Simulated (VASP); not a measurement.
Method: PBE GGA, VASP's PBE PAW potentials (set 64) (plane waves; VASP 6.6.1).

VASP ran on this input.

### INCAR
```
# general
SYSTEM =Fe slab of MgO/Fe
PREC   =Normal
ENCUT  =450
LREAL  =Auto
LASPH  =.True.
SYMPREC=1E-4

# electronic loop
EDIFF  =1E-5
NELM   =100
NELMIN =4
ALGO   =Normal
LMAXMIX=4

# smearing
ISMEAR =1
SIGMA  =0.1

# functional
GGA    =PE

# spin
ISPIN  =2
MAGMOM =6*2.5

# ions
IBRION =2
NSW    =70
ISIF   =2
EDIFFG =-0.03

# output
LWAVE  =.True.
LCHARG =.False.
LORBIT =10

# other
LDIPOL =.True.
IDIPOL =3
DIPOL  =0.5 0.5 0.5
```

**POSCAR**
```
Fe slab of MgO/Fe
1
    2.9769200000     0.0000000000     0.0000000000
    0.0000000000     2.9769200000     0.0000000000
    0.0000000000     0.0000000000    22.1750000000
Fe
6
Direct
  0.5000000000   0.0000000000   0.3382190000
  0.0000000000   0.5000000000   0.4029310000
  0.5000000000   0.0000000000   0.4676440000
  0.0000000000   0.5000000000   0.5323560000
  0.5000000000   0.0000000000   0.5970690000
  0.0000000000   0.5000000000   0.6617810000
```

File KPOINTS:
```
Automatic mesh
0
Gamma
8 8 1
0 0 0
```

POTCAR, in this order: Fe (PBE.64 set). Program: vasp_std.

Output of the run:

OSZICAR:
```
...
DAV:   2    -0.534495043012E+02   -0.94693E+01   -0.16654E+01  3148   0.993E+01    0.449E+01
DAV:   3    -0.459760039572E+02    0.74735E+01   -0.36759E+01  3088   0.832E+01    0.123E+01
DAV:   4    -0.459477366629E+02    0.28267E-01   -0.30827E+00  3376   0.395E+01    0.529E+00
DAV:   5    -0.460957938210E+02   -0.14806E+00   -0.97516E-01  2740   0.183E+01    0.366E+00
DAV:   6    -0.460840696615E+02    0.11724E-01   -0.34054E-01  2472   0.135E+01    0.304E+00
DAV:   7    -0.461168153176E+02   -0.32746E-01   -0.63728E-02  2608   0.480E+00    0.150E+00
DAV:   8    -0.461789257886E+02   -0.62110E-01   -0.43049E-02  2840   0.259E+00    0.969E-01
DAV:   9    -0.462550281776E+02   -0.76102E-01   -0.61778E-02  2760   0.330E+00    0.101E+00
DAV:  10    -0.463174060614E+02   -0.62378E-01   -0.30700E-02  2728   0.206E+00    0.436E-01
DAV:  11    -0.463676586219E+02   -0.50253E-01   -0.19086E-02  2532   0.864E-01    0.197E-01
DAV:  12    -0.463902505942E+02   -0.22592E-01   -0.31168E-03  2444   0.275E-01    0.189E-01
DAV:  13    -0.464189133276E+02   -0.28663E-01   -0.41596E-03  2572   0.412E-01    0.108E-01
DAV:  14    -0.464509261439E+02   -0.32013E-01   -0.61601E-03  2388   0.297E-01    0.617E-02
DAV:  15    -0.464604340061E+02   -0.95079E-02   -0.78366E-04  2420   0.157E-01    0.610E-02
DAV:  16    -0.464734978357E+02   -0.13064E-01   -0.49247E-04  2280   0.823E-02    0.430E-02
DAV:  17    -0.465015361488E+02   -0.28038E-01   -0.16253E-03  2288   0.119E-01    0.302E-02
DAV:  18    -0.465111118932E+02   -0.95757E-02   -0.30841E-04  2368   0.637E-02    0.157E-02
DAV:  19    -0.465128878922E+02   -0.17760E-02   -0.63410E-05  1940   0.371E-02    0.109E-02
DAV:  20    -0.465133914092E+02   -0.50352E-03   -0.23864E-05  1752   0.215E-02    0.747E-03
DAV:  21    -0.465135572376E+02   -0.16583E-03   -0.99415E-06  1744   0.134E-02    0.666E-03
DAV:  22    -0.465135558278E+02    0.14098E-05   -0.96855E-06  1620   0.164E-02
   7 F= -.46513556E+02 E0= -.46513099E+02  d E =0.980766E-03  mag=    15.7467
       N       E                     dE             d eps       ncg     rms          rms(c)
DAV:   1    -0.450218782289E+02    0.14917E+01   -0.20799E+02  2168   0.774E+01    0.101E+01
DAV:   2    -0.480827623167E+02   -0.30609E+01   -0.64943E+00  3288   0.527E+01    0.176E+01
DAV:   3    -0.474731367454E+02    0.60963E+00   -0.49329E+00  3408   0.634E+01    0.190E+01
DAV:   4    -0.465303581845E+02    0.94278E+00   -0.16207E+00  3580   0.338E+01    0.502E+00
DAV:   5    -0.465053155642E+02    0.25043E-01   -0.48875E-01  2952   0.129E+01    0.374E+00
DAV:   6    -0.465019124448E+02    0.34031E-02   -0.99952E-02  2536   0.646E+00    0.266E+00
DAV:   7    -0.464790675554E+02    0.22845E-01   -0.38316E-02  3312   0.369E+00    0.125E+00
DAV:   8    -0.464818340832E+02   -0.27665E-02   -0.22156E-02  3292   0.269E+00    0.629E-01
DAV:   9    -0.464956110369E+02   -0.13777E-01   -0.96518E-03  2916   0.204E+00    0.531E-01
DAV:  10    -0.465054167741E+02   -0.98057E-02   -0.25892E-03  2880   0.891E-01    0.257E-01
DAV:  11    -0.465185289909E+02   -0.13112E-01   -0.22932E-03  2864   0.450E-01    0.132E-01
DAV:  12    -0.465382506224E+02   -0.19722E-01   -0.27209E-03  2236   0.266E-01    0.103E-01
DAV:  13    -0.465564299016E+02   -0.18179E-01   -0.20840E-03  2364   0.167E-01    0.861E-02
DAV:  14    -0.465769343121E+02   -0.20504E-01   -0.27105E-03  2240   0.190E-01    0.597E-02
DAV:  15    -0.465898044329E+02   -0.12870E-01   -0.15113E-03  2376   0.129E-01    0.389E-02
DAV:  16    -0.465929580900E+02   -0.31537E-02   -0.33352E-04  2444   0.117E-01    0.406E-02
DAV:  17    -0.465935772835E+02   -0.61919E-03   -0.11256E-04  2412   0.109E-01    0.105E-02
DAV:  18    -0.465936737169E+02   -0.96433E-04   -0.15812E-05  1656   0.224E-02    0.574E-03
DAV:  19    -0.465937201387E+02   -0.46422E-04   -0.69478E-06  1624   0.195E-02    0.525E-03
DAV:  20    -0.465937437860E+02   -0.23647E-04   -0.47309E-06  1460   0.116E-02    0.342E-03
DAV:  21    -0.465937555053E+02   -0.11719E-04   -0.68769E-06  1508   0.962E-03    0.263E-03
DAV:  22    -0.465937790162E+02   -0.23511E-04   -0.34068E-06  1528   0.835E-03    0.167E-03
DAV:  23    -0.465937853407E+02   -0.63245E-05   -0.10441E-06  1360   0.486E-03
   8 F= -.46593785E+02 E0= -.46594781E+02  d E =-.792487E-01  mag=    16.0661
       N       E                     dE             d eps       ncg     rms          rms(c)
DAV:   1    -0.464855987588E+02    0.10818E+00   -0.18797E+01  2160   0.207E+01    0.317E+00
DAV:   2    -0.468464927994E+02   -0.36089E+00   -0.74969E-01  3608   0.189E+01    0.782E+00
DAV:   3    -0.466953012379E+02    0.15119E+00   -0.99063E-01  3640   0.236E+01    0.441E+00
DAV:   4    -0.466293595934E+02    0.65942E-01   -0.12771E-01  3440   0.106E+01    0.241E+00
DAV:   5    -0.465991115374E+02    0.30248E-01   -0.54222E-02  3276   0.579E+00    0.779E-01
DAV:   6    -0.465985304902E+02    0.58105E-03   -0.10193E-02  2964   0.127E+00    0.337E-01
DAV:   7    -0.465997070406E+02   -0.11766E-02   -0.27798E-03  2852   0.820E-01    0.238E-01
DAV:   8    -0.466000808746E+02   -0.37383E-03   -0.10783E-03  2824   0.724E-01    0.235E-01
DAV:   9    -0.465997443766E+02    0.33650E-03   -0.61344E-04  3264   0.600E-01    0.100E-01
DAV:  10    -0.465992223547E+02    0.52202E-03   -0.18904E-04  3032   0.243E-01    0.374E-02
DAV:  11    -0.465996692599E+02   -0.44691E-03   -0.46531E-05  2072   0.942E-02    0.199E-02
DAV:  12    -0.466001485018E+02   -0.47924E-03   -0.31263E-05  1840   0.410E-02    0.133E-02
DAV:  13    -0.466004504177E+02   -0.30192E-03   -0.74814E-06  1708   0.233E-02    0.981E-03
DAV:  14    -0.466010072406E+02   -0.55682E-03   -0.15367E-05  1668   0.139E-02    0.782E-03
DAV:  15    -0.466016509906E+02   -0.64375E-03   -0.16644E-05  1764   0.135E-02    0.617E-03
DAV:  16    -0.466018781457E+02   -0.22716E-03   -0.25597E-06  1484   0.129E-02    0.550E-03
DAV:  17    -0.466024428781E+02   -0.56473E-03   -0.10615E-05  1624   0.117E-02    0.490E-03
DAV:  18    -0.466027019692E+02   -0.25909E-03   -0.64295E-06  1628   0.106E-02    0.476E-03
DAV:  19    -0.466027639230E+02   -0.61954E-04   -0.10917E-06  1468   0.793E-03    0.185E-03
DAV:  20    -0.466028202048E+02   -0.56282E-04   -0.18916E-06  1468   0.410E-03    0.132E-03
DAV:  21    -0.466028290559E+02   -0.88511E-05   -0.40631E-07  1392   0.361E-03
   9 F= -.46602829E+02 E0= -.46603872E+02  d E =-.904372E-02  mag=    16.0198
       N       E                     dE             d eps       ncg     rms          rms(c)
DAV:   1    -0.465960307228E+02    0.67895E-02   -0.14382E+00  2160   0.564E+00    0.896E-01
DAV:   2    -0.466288811392E+02   -0.32850E-01   -0.65257E-02  3356   0.659E+00    0.208E+00
DAV:   3    -0.466090733744E+02    0.19808E-01   -0.53571E-02  3600   0.754E+00    0.112E+00
DAV:   4    -0.466066948286E+02    0.23785E-02   -0.10072E-02  3564   0.288E+00    0.723E-01
DAV:   5    -0.466045600815E+02    0.21347E-02   -0.32865E-03  3376   0.147E+00    0.126E-01
DAV:   6    -0.466045118855E+02    0.48196E-04   -0.60453E-04  2772   0.283E-01    0.616E-02
DAV:   7    -0.466044742593E+02    0.37626E-04   -0.10406E-04  3068   0.189E-01    0.779E-02
DAV:   8    -0.466044074861E+02    0.66773E-04   -0.64820E-05  2720   0.212E-01    0.246E-02
DAV:   9    -0.466043951147E+02    0.12371E-04   -0.11207E-05  1296   0.588E-02    0.119E-02
DAV:  10    -0.466044068235E+02   -0.11709E-04   -0.45469E-06  1208   0.231E-02    0.621E-03
DAV:  11    -0.466044233266E+02   -0.16503E-04   -0.27246E-06  1236   0.116E-02    0.590E-03
DAV:  12    -0.466044384142E+02   -0.15088E-04   -0.97101E-07  1200   0.869E-03    0.664E-03
DAV:  13    -0.466044851361E+02   -0.46722E-04   -0.55566E-06  1548   0.119E-02    0.311E-03
DAV:  14    -0.466045148108E+02   -0.29675E-04   -0.18258E-06  1332   0.547E-03    0.206E-03
DAV:  15    -0.466045530436E+02   -0.38233E-04   -0.17790E-06  1376   0.476E-03    0.289E-03
DAV:  16    -0.466045850702E+02   -0.32027E-04   -0.15842E-06  1356   0.665E-03    0.129E-03
DAV:  17    -0.466045957897E+02   -0.10720E-04   -0.80503E-07  1300   0.324E-03    0.563E-04
DAV:  18    -0.466045990932E+02   -0.33035E-05   -0.29500E-07  1184   0.261E-03
  10 F= -.46604599E+02 E0= -.46605622E+02  d E =-.108138E-01  mag=    16.0345
```

OUTCAR:
```
------------------------ aborting loop because EDIFF is reached ----------------------------------------
  FORCE on cell =-STRESS in cart. coord.  units (eV):
  Direction    XX          YY          ZZ          XY          YZ          ZX
  --------------------------------------------------------------------------------------
  Total       -4.8887050     -4.8887050     -0.1005698      0.0000000     -0.0000000      0.0000000
  in kB      -39.8571700    -39.8571700     -0.8199369      0.0000000     -0.0000000      0.0000000
  external PRESSURE =     -26.8447589 kB  Pullay stress =       0.0000000 kB
  volume of cell :      196.52
      direct lattice vectors                 reciprocal lattice vectors
     2.976920000  0.000000000  0.000000000     0.335917660  0.000000000  0.000000000
     0.000000000  2.976920000  0.000000000     0.000000000  0.335917660  0.000000000
     0.000000000  0.000000000 22.175000000     0.000000000  0.000000000  0.045095829
 POSITION                                       TOTAL-FORCE (eV/Angst)
 -----------------------------------------------------------------------------------
      1.48846      0.00000      7.75364         0.000000     -0.000000      0.020894
      0.00000      1.48846      9.01221         0.000000      0.000000     -0.026536
      1.48846      0.00000     10.40741        -0.000000     -0.000000      0.012566
      0.00000      1.48846     11.76759         0.000000      0.000000     -0.012566
      1.48846      0.00000     13.16279        -0.000000     -0.000000      0.026536
      0.00000      1.48846     14.42136        -0.000000      0.000000     -0.020894
 -----------------------------------------------------------------------------------
    total drift:                                0.000000      0.000000     -0.000000
  FREE ENERGIE OF THE ION-ELECTRON SYSTEM (eV)
  ---------------------------------------------------
  free  energy   TOTEN  =       -46.6045990932 eV

  energy  without entropy=      -46.6076663336  energy(sigma->0) =      -46.60562151

 total charge

# of ion       s       p       d       tot
------------------------------------------
    1        0.455   0.320   6.135   6.910
    2        0.466   0.478   6.238   7.182
    3        0.464   0.484   6.194   7.142
    4        0.464   0.484   6.194   7.142
    5        0.466   0.478   6.238   7.182
    6        0.455   0.320   6.135   6.910
--------------------------------------------------
tot          2.770   2.565  37.134  42.468

 magnetization (x)

# of ion       s       p       d       tot
------------------------------------------
    1        0.003  -0.010   2.965   2.957
    2       -0.016  -0.051   2.484   2.417
    3       -0.010  -0.061   2.615   2.545
    4       -0.010  -0.061   2.615   2.545
    5       -0.016  -0.051   2.484   2.417
    6        0.003  -0.010   2.965   2.957
--------------------------------------------------
tot         -0.046  -0.245  16.129  15.838

 reached required accuracy - stopping structural energy minimisation
```
(Selected blocks of OUTCAR.)

File CONTCAR:
```
Fe slab of MgO/Fe
   1.00000000000000
     2.9769199999999998    0.0000000000000000    0.0000000000000000
     0.0000000000000000    2.9769199999999998    0.0000000000000000
     0.0000000000000000    0.0000000000000000   22.1750000000000007
  Fe
     6
Direct
     0.5000000000000000    0.0000000000000000    0.3496570450393718
     0.0000000000000000    0.5000000000000000    0.4064129688219276
     0.5000000000000000    0.0000000000000000    0.4693306149968013
     0.0000000000000000    0.5000000000000000    0.5306693850031986
     0.5000000000000000    0.0000000000000000    0.5935870311780724
     0.0000000000000000    0.5000000000000000    0.6503429549606282
```

The cell is a thin slab with vacuum, built from Fe (bcc) and stretched in plane to match MgO. The cell was held fixed while the atoms relaxed, so the in-plane stress remains, and the layer spacings and moments are those of strained Fe.
